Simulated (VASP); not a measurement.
Write the native input for VASP 6.6.1 that does the following.

| Quantity | Value |
| --- | --- |
| Task | single point |
| Functional | PBE |
| Potentials or basis | VASP PAW PBE potentials, release 64 (Si, P) |
| Cutoff | 520 eV |
| k mesh | 4 × 4 × 4 |
| Occupations | gaussian, width 0.1 eV |
| Spin | no spin polarisation |
| Dipole correction | no |
| Further INCAR settings | ALGO = Fast; EDIFF = 1e-06; NBANDS = 45 |

The structure of Si3P4 lies in POSCAR:

```
Si3P4
1.0
   -3.1651270300      3.1651270300      5.1838909500
    3.1651270300     -3.1651270300      5.1838909500
    3.1651270300      3.1651270300     -5.1838909500
Si P
6 8
Direct
    0.0000000000      0.0000000000      0.0000000000
    0.7500000000      0.2500000000      0.5000000000
    0.8750000000      0.6250000000      0.2500000000
    0.3750000000      0.6250000000      0.2500000000
    0.3750000000      0.6250000000      0.7500000000
    0.3750000000      0.1250000000      0.7500000000
    0.6061000200      0.3839000000      0.2222000200
    0.1339000000      0.4116999800      0.2777999800
    0.1616999800      0.3839000000      0.7777999800
    0.1339000000      0.8561000200      0.7222000200
    0.1438999800      0.8661000000      0.2777999800
    0.6161000000      0.3938999800      0.7777999800
    0.5883000200      0.8661000000      0.7222000200
    0.6161000000      0.8383000200      0.2222000200
```

The cell was built by a generator and needn't be a form met in nature.

The input as run:

INCAR

```
  ALGO = Fast
  EDIFF = 1E-6
  ENCUT = 520
  GGA = PE
  ISIF = 2
  ISMEAR = 0
  LASPH = True
  LCHARG = False
  LREAL = False
  LWAVE = False
  NBANDS = 45
  NELM = 100
  PREC = Accurate
  SIGMA = 0.1
```

KPOINTS

```
k-points
0
Gamma
  4 4 4
```

Potentials or basis: VASP PAW PBE potentials, release 64 (Si, P).

Launch:

```sh
$ cat potpaw_PBE.64/Si/POTCAR potpaw_PBE.64/P/POTCAR > POTCAR
$ mpirun -np 1 vasp_std > vasp.out
```

Results of the run:

```
Pressure               : 30.0 GPa
Largest force          : 3.847 eV/Å
Band gap on the k mesh : none (metal or under the smearing width)
```

Caveat: the pressure on the cell as given is tens of GPa; forces of over 1 eV/Å show positions far from the minimum, so gaps and moduli don't describe the material at rest.

Wall time 4 min on 1 thread of Intel(R) Xeon(R) Platinum 8488C (Sapphire Rapids) (shared host), peak memory 0.4 GiB.
